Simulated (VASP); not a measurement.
An input for the unnamed code (written as the equivalent of a VASP run, and not itself run):

Unnamed-code input:
```yaml
crystal:
  lattice:
    - [-1.9005470, 1.9005470, 7.5396030]
    - [1.9005470, -1.9005470, 7.5396030]
    - [1.9005470, 1.9005470, -7.5396030]
  atoms:
    - { symbol: Cs, position: [0.0000000, 0.0000000, 0.0000000] }
    - { symbol: Co, position: [0.7500000, 0.2500000, 0.5000000] }
    - { symbol: Co, position: [0.2500000, 0.7500000, 0.5000000] }
    - { symbol: As, position: [0.3360100, 0.3360100, 0.0000000] }
    - { symbol: As, position: [0.6639900, 0.6639900, 0.0000000] }
kpoints:
  mp_grid: { grid: [6, 6, 6] }
hamiltonian:
  xc: pbesol
  pseudopotentials: { kind: paw }
scf:
  occupations: { method: gaussian, width: 0.136 }
  max_iter: 100
output: { forces: true, stress: true, eigenvalues: true }
```

**Question.** Translate this input to VASP (INCAR, KPOINTS, POSCAR, choice of POTCAR).

**Answer.** This is not unique; one that fits is 
File POSCAR:
```
Cs(CoAs)2
15.0792060
 -0.1260376044   0.1260376044   0.5000000000
  0.1260376044  -0.1260376044   0.5000000000
  0.1260376044   0.1260376044  -0.5000000000
Cs Co As
1 2 2
Direct
  0.0000000000   0.0000000000   0.0000000000
  0.7500000000   0.2500000000   0.5000000000
  0.2500000000   0.7500000000   0.5000000000
  0.3360100000   0.3360100000   0.0000000000
  0.6639900000   0.6639900000   0.0000000000
```

KPOINTS:
```
Automatic mesh
0
G
6 6 6
0 0 0
```

INCAR:
```
! general
SYSTEM  = Cs(CoAs)2
PREC    = Accurate
ENCUT   = 300
LREAL   = .False.
LASPH   = .True.

! electronic loop
EDIFF   = 1E-6
NELM    = 100
ALGO    = Normal
LMAXMIX = 4

! smearing
ISMEAR  = 0
SIGMA   = 0.136

! functional
GGA     = PS

! ions
ISIF    = 2

! output
LWAVE   = .False.
LCHARG  = .False.
```

POTCAR, in this order: Cs_sv Co As (PBE.64 set). Program: vasp_std.

Limits of the translation: each code has its own PAW files, so the cut-off isn't converted (ENCUT is set for VASP's; basis.ecutwfc is left out, and the unnamed code then takes the one that its files recommend); the unnamed code stops its SCF on the density residual and VASP on the energy change (EDIFF).

The structure comes from a computed database's Co2CsAs2 entry (I4/mmm); how it stands against other phases isn't given here. The cell was not relaxed at this level. The k-mesh is coarse (spacing up to 0.39 per Å, 2π included), so the numbers may not be converged in it.
